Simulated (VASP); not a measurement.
VASP runs on LaCu2 (space group P6/mmm) share one base input (LDA (Ceperley-Alder, Perdew-Zunger), plane waves, VASP's LDA PAW potentials (set 64)) and change the settings named in each case.

### KPOINTS
```
Automatic mesh
0
Gamma
9 9 9
0 0 0
```

POSCAR:
```
LaCu2
8.600580
  0.5000000000   0.0000000000   0.0000000000
 -0.2500000000   0.4330126573   0.0000000000
  0.0000000000   0.0000000000   0.4477558490
La Cu
1 2
Cartesian
  0.0000000000   0.0000000000   0.0000000000
 -0.0000002500   0.2886752492   0.2238779245
  0.2500002500   0.1443374081   0.2238779245
```

**INCAR**
```
# general
SYSTEM  = LaCu2
PREC    = Accurate
ENCUT   = 300
LREAL   = .False.
LASPH   = .True.

# electronic loop
EDIFF   = 1E-6
NELM    = 100
ALGO    = Normal
LMAXMIX = 6

# smearing
ISMEAR  = -1
SIGMA   = 0.05

# ions
ISIF    = 2

# output
LWAVE   = .False.
LCHARG  = .False.
```

POTCAR, in this order: La Cu (LDA.64 set). Program: vasp_std.

```csv
change,E(σ→0) (eV/atom),pressure (GPa),−TS (eV)
base run,-5.1297,-6.42,-0.0172
"GGA = PS, POTCAR La Cu (PBE.64 set)",-4.8180,-3.63,-0.0167
"GGA_COMPAT = .FALSE., LNONCOLLINEAR = .TRUE., LSORBIT = .TRUE., MAGMOM = 0.0 0.0 0.0 0.0 0.0 0.0 0.0 0.0 0.0, program vasp_ncl",-5.2368,-6.33,-0.0172
KPOINTS 5×5×5 Γ-centred mesh,-5.1384,-6.57,-0.0102
```
 Energies of different potentials or functionals have different zeros.  At 300 eV the pressure can carry a Pulay error.

Left out are runs that ran out of time, are held back, or changed the cell or the kind of run, fixed moments of cells without a moment, rows past the twelfth, gaps on odd meshes, pressures of charged cells and columns that move by less than the noise.

The structure comes from a computed database's LaCu2 entry (P6/mmm); how it stands against other phases isn't given here. The cell was not relaxed at this level.
